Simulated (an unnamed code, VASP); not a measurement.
## TaN (TaN strained to the junction's net) in two plane-wave programs

Aim: how closely do two programs agree when they are given the same cell, functional and k mesh? The cell is generated by rule, not measured, and may not be a known phase. The structure shown is the end of the unnamed-code relaxation below.

Method: plane waves, with VASP 6.6.1 beside it; PBE, in the unnamed code.

## Step 1: Set-up

The structure is cubic, space group Fm-3m (No. 225). Conventional cell: a = 4.414 Å, b = 4.414 Å, c = 4.414 Å, α = 90.00°, β = 90.00°, γ = 90.00°. Nearest to N lie 6 Ta at 2.20 to 2.21 Å. Nearest to Ta lie 6 N at 2.20 to 2.21 Å. Farther neighbours and most contacts between anions are not listed. That group holds within 0.01 Å; judged at 0.001 Å it is I4/mmm (No. 139).

## Step 2: unnamed code: relaxation, PBE

The unnamed code runs on its default PAW (the set named soft_2) files.

This run makes the geometry at which the two programs are then compared.

Contents of input.yaml:

```yaml
crystal:
  lattice:
    - [3.118, 0.0, 0.0]
    - [0.0, 3.118, 0.0]
    - [0.0, 0.0, 4.4273374788]
  atoms:
    - { symbol: "N", position: [0.0, 0.0, 0.0] }
    - { symbol: Ta, position: [0.5, 0.5, 0.0] }
    - { symbol: "N", position: [0.5, 0.5, 0.5] }
    - { symbol: Ta, position: [0.0, 0.0, 0.5] }
kpoints:
  mp_grid: { grid: [12, 12, 7] }
scf:
  occupations: { method: fermi_dirac, width: 0.1 }
  max_iter: 150
hamiltonian:
  xc: pbe
relax:
  f_tol: 0.01
  max_steps: 40
  cell: { fix: [a, b, angles] }
```

Run with:

```bash
dft run input.yaml --threads 4 --pin off --max-ram 12288MiB --backend cpu --events-out ev --progress --plain --runs-dir out
```

Numbers of over 12 decimals in the logs are rounded to 6 here.

Output:

```text
Engine: dft, aarch64-unknown-linux-gnu
Pseudopotentials: kind: paw
Pseudopotential: N, paw, valence charge 5, recommended cutoff 420 eV (normal), N.paw
Pseudopotential: Ta, paw, valence charge 13, recommended cutoff 420 eV (normal), Ta.paw
Functional definition: PBE
  parameter kappa = 0.804
  parameter beta = 0.066725
  exchange = pbe_x(kappa = kappa, mu = beta*pi^2/3)
  correlation = pbe_c(beta = beta)
Crystal: 4 atoms, lattice volume = 43.042 Å³
Basis set: ecut = 420 eV, 855 PW (Γ), exchange–correlation on 48×48×60 points (8 copies of the dense FFT grid, shifted against one another)
Bands: 22, of which v1, the nominal top of the filled ones, is band 18 counted from 1 (17 counted from 0)
Symmetry: 32 space group operations
Space group: I4/mmm (ITA 139), of the structure as read, at distance tolerance 3.5e-5 Å
k-points: 112 of 1008
Non-local potential: N, projectors of the file, l = 0: 2, l = 1: 2, l = 2: 1
Non-local potential: Ta, projectors of the file, l = 0: 3, l = 1: 2, l = 2: 2, l = 3: 1
PAW form: soft (Blöchl's): semilocal exchange-correlation on the pseudo side does not see the compensation charge
PAW one-centre angular grid: N, 110 points (default); XC on 64 Gauss nodes
PAW one-centre angular grid: Ta, 590 points (default); XC on 64 Gauss nodes
Initial density: superposition of atomic densities (neutral atoms: chi_scale 0, normalization atom), corrected by the library's trained network
Initial wavefunctions: pseudopotential atomic-orbital guess
Functional: x = pbe(κ = 0.804, μ = 0.219515), c = pbe(β = 0.066725)
SCF iter   1: F=—  HF=-20635.867529 eV  |F-HF|=—  |Δ(HF+E_count)|=         —  Δρ=1.81e-3  dr2=7.55e-4  ethr=1.77e-3  ⟨swp⟩=5.3  Hψ=23364  notcnv=0  defer=3
automatic band count: the SCF goes on with 26 bands, as 22 were too few: the levels above may hold too much charge
preconditioner: auto → Kerker (q_TF=auto, 2.648 Å⁻¹)  [metal: Δε(μ)=0.034 eV  Ē_g=10.933 eV  σ=0.100 eV  W_gap=0.08  n_scr=14 (ndim 8)  ℏωp=25.3 eV  f_vac=0.000  D(μ)=1.75/eV (n_scr^D=14)]
SCF iter   2: F=—  HF=-20635.867426 eV  |F-HF|=—  |Δ(HF+E_count)|=   1.02e-4  Δρ=9.74e-4  dr2=1.70e-4  ethr=2.10e-6  ⟨swp⟩=2.4  Hψ=5690  notcnv=0
SCF iter   3: F=—  HF=-20635.867657 eV  |F-HF|=—  |Δ(HF+E_count)|=   2.31e-4  Δρ=1.75e-4  dr2=9.01e-6  ethr=4.72e-7  ⟨swp⟩=2.0  Hψ=3810  notcnv=0
SCF iter   4: F=—  HF=-20635.867856 eV  |F-HF|=—  |Δ(HF+E_count)|=   1.99e-4  Δρ=5.91e-5  dr2=8.60e-7  ethr=2.50e-8  ⟨swp⟩=2.1  Hψ=4409  notcnv=0
iter 5 did not close the SCF: its close was put off for the readings that it lacked (scf_convergence_deferred on its scf_iter line)
SCF iter   5: F=-20635.867856 eV  HF=-20635.867856 eV  |F-HF|=6.96e-9  |Δ(HF+E_count)|=   3.28e-8  Δρ=6.96e-6  dr2=8.81e-9  ethr=2.39e-9  ⟨swp⟩=2.8  Hψ=5117  notcnv=0
SCF iter   6: F=-20635.867856 eV  HF=-20635.867856 eV  |F-HF|=3.78e-10  |Δ(HF+E_count)|=   7.98e-9  Δρ=1.76e-6  dr2=5.76e-10  ethr=2.45e-11  ⟨swp⟩=2.0  Hψ=8537  notcnv=0
SCF 1 converged in 6 iterations: F = -20635.867856 eV  dr2 = 5.76e-10
  greatest PAW one-centre occupation: 0.999 electrons in one spin orbital (limit 2), on the Ta atom at site 3 (counted from 0), in its partial waves of l = 0
relax step   1: F+E_penalty+E_count = -20635.86785607 eV  Δ(F+E_penalty+E_count) = +0.000e0 eV  max|allowed force component| = 2.206e-30 eV/Å  Δτ_max = 0.0000 Å  P = +0.456 GPa  Ω = 43.042 Å³  fix = [a, b, alpha, beta, gamma]  reactions: a +1.143, b +1.143 GPa  (6 SCF iters, dr2 threshold 1.00e-7 eV, accepted)
[...]
relax step   2: F+E_penalty+E_count = -20635.86819391 eV  Δ(F+E_penalty+E_count) = -3.378e-4 eV  max|allowed force component| = 5.300e-30 eV/Å  Δτ_max = 0.0000 Å  P = +0.913 GPa  Ω = 42.983 Å³  energy of the carried Pulay correction = +1.840e-4 eV  fix = [a, b, alpha, beta, gamma]  reactions: a +1.325, b +1.325 GPa  (6 SCF iters, dr2 threshold 4.00e-7 eV, accepted)
[...]
relax step   3: F+E_penalty+E_count = -20635.86817892 eV  Δ(F+E_penalty+E_count) = +1.498e-5 eV  max|allowed force component| = 1.755e-29 eV/Å  Δτ_max = 0.0000 Å  P = +0.872 GPa  Ω = 42.988 Å³  energy of the carried Pulay correction = +1.676e-4 eV  fix = [a, b, alpha, beta, gamma]  reactions: a +1.309, b +1.309 GPa  (6 SCF iters, dr2 threshold 2.02e-8 eV, accepted)
[...]
relax step   4: F+E_penalty+E_count = -20635.86803472 eV  Δ(F+E_penalty+E_count) = +1.442e-4 eV  max|allowed force component| = 3.363e-29 eV/Å  Δτ_max = 0.0000 Å  P = +0.867 GPa  Ω = 42.988 Å³  fix = [a, b, alpha, beta, gamma]  reactions: a +1.305, b +1.305 GPa  stress off target by 1.05e-2 GPa on what of the cell is left free  SCF on the basis re-selected at this cell (its energy is not comparable with the rows above)  (8 SCF iters)
basis re-selected at this cell: Δ(F+E_penalty+E_count) = +1.442e-4 eV, ΔP = -0.006 GPa vs the last step (what re-selecting the basis moved, of the pressure what is left beyond the Pulay correction that the steps carried, after the strain that the cell walked since its last selection, with what the two solves' SCF thresholds leave and, on support functions, any second-order correction that the steps lacked; it is no m [...]
SCF converged after 8 iterations
Free energy (F): -20635.868035 eV
Harris-Foulkes:  -20635.868035 eV  (|F-HF|=0.00e0)
Internal energy: -20635.812181 eV  (E = F + TS)
E sigma→0 (E₀):  -20635.840108 eV
Entropy (-TS):   -0.055854 eV (-13.963 meV/atom)
Fermi energy:    21.431862 eV
--- Per-component energies (eV) ---
  E_band       = -96.446938
  E_kinetic    = 1001.218077
  E_local      = -1181.053176  (includes V_loc(G=0)·N_el)
  E_nonlocal   = 119.717038
  E_hartree    = 396.956336
  E_xc         = -560.025304
  E_vxc        = -564.994375  (∫ρ·V_xc dr)
  E_paw        = -17048.510679  (= ΣΔE_a)
  E_vpaw       = -265.247482  (= ΣTr[D̂ρ^β])
  E_aug_tail   = 0.000309  (compensation charges beyond the density's cutoff)
  E_ewald      = -3364.114781
  E_smearing   = -0.055854  (= −TS)
  E_closure    = 0.000000  (closes the sum)
  Σ components = -20635.868035   (vs F -20635.868035, Δ=0.00e0)
--- Forces (eV/Å), atoms counted from 1 ---
  atom   1  N     -0.00000000     0.00000000    -0.00000000
  atom   2  Ta     0.00000000    -0.00000000    -0.00000000
  atom   3  N     -0.00000000    -0.00000000    -0.00000000
  atom   4  Ta     0.00000000     0.00000000    -0.00000000
  max |Σ_I F_I| component: 8.95e-29 eV/Å
--- Stress (GPa, compression-positive) ---
        1.305209       0.000000       0.000000
        0.000000       1.305209       0.000000
        0.000000       0.000000      -0.010507
  P = ⅓ Tr σ = 0.8666 GPa (8.666 kbar)
--- Relaxed structure (3 steps of the walk, 3 accepted, 1 SCFs on fresh bases) ---
  F+E_penalty+E_count = -20635.86803472 eV   max|allowed force component| = 3.363e-29 eV/Å   (the final SCF, on the basis selected at the relaxed cell)
  cell:  # Å, volume = 42.9882 Å³
    - [3.118, 0, 0.0]
    - [0, 3.118, 0.0]
    - [0.0, 0.0, 4.421775]
  atoms:
    - { symbol: N, position: [0, 0, 0.0] }
    - { symbol: Ta, position: [0.500000, 0.500000, 0.0] }
    - { symbol: N, position: [0.500000, 0.500000, 0.5] }
    - { symbol: Ta, position: [0, 0, 0.5] }
```

Run time: 7.1 s. Hardware: 4 threads of Arm Neoverse V1, shared host; peak memory 0.42 GiB.

## Step 3: VASP: single point, PBE

The same cell, functional, mesh and smearing now go to VASP, with its own data sets.

Lines of VASP's logs that name or quote its potential files are left out.

Contents of INCAR:

```
SYSTEM = TaN
PREC = Accurate
ENCUT = 600
EDIFF = 1E-06
NELM = 120
ISMEAR = -1
SIGMA = 0.1
LREAL = .FALSE.
ALGO = Normal
GGA = PE
NBANDS = 22
LASPH = .TRUE.
LORBIT = 11
LWAVE = .FALSE.
LCHARG = .FALSE.
ISIF = 2
GGA_COMPAT = .FALSE.
```

Contents of POSCAR:

```
TaN
1.0
    3.1180000000      0.0000000000      0.0000000000
    0.0000000000      3.1180000000      0.0000000000
    0.0000000000      0.0000000000      4.4217754566
N Ta
2 2
Direct
    0.0000000000      0.0000000000      0.0000000000
    0.5000000000      0.5000000000      0.5000000000
    0.5000000000      0.5000000000      0.0000000000
    0.0000000000      0.0000000000      0.5000000000
```

Contents of KPOINTS:

```
Automatic mesh
0
Gamma
12 12 7
0 0 0
```

PAW data sets: N and Ta_pv (PBE family, release 64).

Run with:

```bash
mpirun -np 1 vasp_std
```

Output:

```text
[banner, memory and clock lines left out]
running    1 mpi-ranks, on    1 nodes
 distrk:  each k-point on    1 cores,    1 groups
 distr:  one band on    1 cores,    1 groups

 POSCAR found type information on POSCAR N Ta
 POSCAR found :  2 types and       4 ions
 LDA part: xc-table for (Slater+PW92), standard interpolation
 POSCAR, INCAR and KPOINTS ok, starting setup
 FFT: planning ... GRIDC
 FFT: planning ... GRID_SOFT
 FFT: planning ... GRID
 WAVECAR not read
 entering main loop
       N       E                     dE             d eps       ncg     rms          rms(c)
DAV:   1     0.280521516274E+03    0.28052E+03   -0.19284E+04  4928   0.172E+03
DAV:   2    -0.342033607765E+02   -0.31472E+03   -0.30192E+03  5768   0.467E+02
DAV:   3    -0.494543735241E+02   -0.15251E+02   -0.14773E+02  6284   0.944E+01
DAV:   4    -0.497461690041E+02   -0.29180E+00   -0.28961E+00  5978   0.124E+01
DAV:   5    -0.497531322341E+02   -0.69632E-02   -0.69537E-02  6302   0.142E+00    0.333E+01
DAV:   6    -0.438917698728E+02    0.58614E+01   -0.30074E+01  5884   0.369E+01    0.145E+01
DAV:   7    -0.437433662364E+02    0.14840E+00   -0.13741E+00  5814   0.777E+00    0.857E+00
DAV:   8    -0.436989215008E+02    0.44445E-01   -0.22661E-01  5824   0.358E+00    0.844E-01
DAV:   9    -0.436905173813E+02    0.84041E-02   -0.39323E-02  6030   0.114E+00    0.227E-01
DAV:  10    -0.436904968137E+02    0.20568E-04   -0.35334E-03  6124   0.517E-01    0.890E-02
DAV:  11    -0.436903604664E+02    0.13635E-03   -0.41690E-04  6094   0.151E-01    0.200E-02
DAV:  12    -0.436903591414E+02    0.13250E-05   -0.53616E-05  6040   0.482E-02    0.556E-03
DAV:  13    -0.436903583459E+02    0.79557E-06   -0.23750E-06  4948   0.104E-02
   1 F= -.43690358E+02 E0= -.43662415E+02  d E =-.558858E-01
```

From OUTCAR (step 3):

```text
ion  position               nearest neighbor table
   1  0.000  0.000  0.000-   3 2.20   3 2.20   3 2.20   3 2.20   4 2.21   4 2.21
   2  0.500  0.500  0.500-   4 2.20   4 2.20   4 2.20   4 2.20   3 2.21   3 2.21
   3  0.500  0.500  0.000-   1 2.20   1 2.20   1 2.20   1 2.20   2 2.21   2 2.21   4 3.12   4 3.12
                             4 3.12   4 3.12   4 3.12   4 3.12   4 3.12   4 3.12
   4  0.000  0.000  0.500-   2 2.20   2 2.20   2 2.20   2 2.20   1 2.21   1 2.21   3 3.12   3 3.12
                             3 3.12   3 3.12   3 3.12   3 3.12   3 3.12   3 3.12

  LATTYP: Found a simple tetragonal cell.
 ALAT       =     3.1180000000
 C/A-ratio  =     1.4181447904

 Subroutine GETGRP returns: Found 16 space group operations
 (whereof 16 operations were pure point group operations)

The static configuration has the point symmetry D_4h.

 Found    112 irreducible k-points:

   k-points           NKPTS =    112   k-points in BZ     NKDIM =    112   number of bands    NBANDS=     22

   dimension x,y,z NGX =    28 NGY =   28 NGZ =   36
   dimension x,y,z NGXF=    56 NGYF=   56 NGZF=   72

   ENCUT  =  600.0 eV  44.10 Ry    6.64 a.u.   6.23  6.23  8.83*2*pi/ulx,y,z

   NELECT =      32.0000    total number of electrons

 k-points in reciprocal lattice and weights: Automatic mesh
   0.00000000  0.00000000  0.00000000       0.001
   0.08333333  0.00000000  0.00000000       0.004
   0.16666667  0.00000000  0.00000000       0.004
   0.25000000  0.00000000  0.00000000       0.004
   0.33333333  0.00000000  0.00000000       0.004
   0.41666667  0.00000000  0.00000000       0.004
   0.50000000  0.00000000  0.00000000       0.002
   0.08333333  0.08333333  0.00000000       0.004
   0.16666667  0.08333333  0.00000000       0.008
[...]
0.50000000  0.41666667  0.42857143       0.008
   0.50000000  0.50000000  0.42857143       0.002

 average (electrostatic) potential at core
       1 -61.3536       2 -61.3536       3 -34.9752       4 -34.9752

 E-fermi :   9.3979

 k-point     1 :       0.0000    0.0000    0.0000
  band No.  band energies     occupation
    ...
     16       7.3275      2.00000
     17       7.3596      2.00000
     18       7.3596      2.00000
     19       9.4652      0.67547
     20       9.5063      0.50543
     21      10.8527      0.00000
     22      11.5065      0.00000

 k-point     2 :       0.0833    0.0000    0.0000
  band No.  band energies     occupation
    ...
     14       5.2668      2.00000
     15       5.3526      2.00000
     16       7.4365      2.00000
     17       7.5529      2.00000
     18       7.6943      2.00000
     19       9.6694      0.12412
     20      10.1315      0.00130
     21      11.2364      0.00000
     22      11.9302      0.00000

 k-point     3 :       0.1667    0.0000    0.0000
  band No.  band energies     occupation
    ...
     14       4.7773      2.00000
     15       6.1076      2.00000
     16       7.6647      2.00000
     17       7.9558      2.00000
     18       8.4154      1.99989
     19      10.0249      0.00378
     20      11.5088      0.00000
     21      12.2700      0.00000
     22      12.3830      0.00000

  Total        0.5321706      0.5321706      0.1823557      0.0000000     -0.0000000      0.0000000
  in kB       19.8341043     19.8341043      6.7964336      0.0000000     -0.0000000      0.0000000
  external PRESSURE =      15.4882140 kB  Pullay stress =       0.0000000 kB

  energy-cutoff  :      600.00
  volume of cell :       42.99
      direct lattice vectors                 reciprocal lattice vectors
     3.118000000  0.000000000  0.000000000     0.320718409  0.000000000  0.000000000
     0.000000000  3.118000000  0.000000000     0.000000000  0.320718409  0.000000000
     0.000000000  0.000000000  4.421775457     0.000000000  0.000000000  0.226153501

 POSITION                                       TOTAL-FORCE (eV/Angst)
 -----------------------------------------------------------------------------------
      0.00000      0.00000      0.00000         0.000000      0.000000     -0.000000
      1.55900      1.55900      2.21089        -0.000000      0.000000      0.000000
      1.55900      1.55900      0.00000        -0.000000     -0.000000     -0.000000
      0.00000      0.00000      2.21089         0.000000      0.000000     -0.000000
 -----------------------------------------------------------------------------------
    total drift:                                0.000000      0.000000      0.000000

  FREE ENERGIE OF THE ION-ELECTRON SYSTEM (eV)
  ---------------------------------------------------
  free  energy   TOTEN  =       -43.6903583459 eV

  energy  without entropy=      -43.6344725329  energy(sigma->0) =      -43.66241544

 total charge
# of ion       s       p       d       tot
------------------------------------------
    1        1.226   2.524   0.000   3.750
    2        1.226   2.524   0.000   3.750
    3        0.271   6.215   2.435   8.920
    4        0.271   6.215   2.435   8.920
--------------------------------------------------
tot          2.993  17.479   4.869  25.341

[... 3 further parts left out ...]
```

The run ends at a pressure of 1.55 GPa.

## Step 4: Side by side

Known differences besides the potentials themselves: the data sets hold 36 valence electrons in the unnamed code (on its default PAW (the set named soft_2) files) and 32 in VASP; the cutoff is 420 eV in the unnamed code and 600 eV in VASP; the unnamed code's pressure holds a Pulay correction, VASP's none. Total energies have different zeros and are not compared.

The two programs side by side:

| quantity | unnamed code | VASP | difference |
| --- | --- | --- | --- |
| pressure (GPa) | 0.87 | 1.55 | -0.68 |

## Step 5: Results

```yaml
difference_in_pressure_single_point_pbe: -0.68 GPa
```

What this shows: The difference in pressure is -0.68 GPa (single point, PBE), within the 1 GPa picked in this series as the mark of a large difference. The data sets hold unlike numbers of valence electrons (36 in the unnamed code and 32 in VASP), so part of the differences may come from the potentials. How closely two codes agree says nothing of how well the functional describes the real material.

[Lines on the potential files, build, host, timing and source positions are cut from VASP's logs without a mark.]

[Logs are printed without paths, hosts, clocks, repeated set-up lines and the standing remarks that a program may print on its own settings, such as how far it seeks lower states.]

[Hosts, paths, dates, database ids (printed as entryN), source tags and the programs' standing remarks are cut or masked in the printed files.]

[VASP runs that did not converge can be left out without a line of their own.]
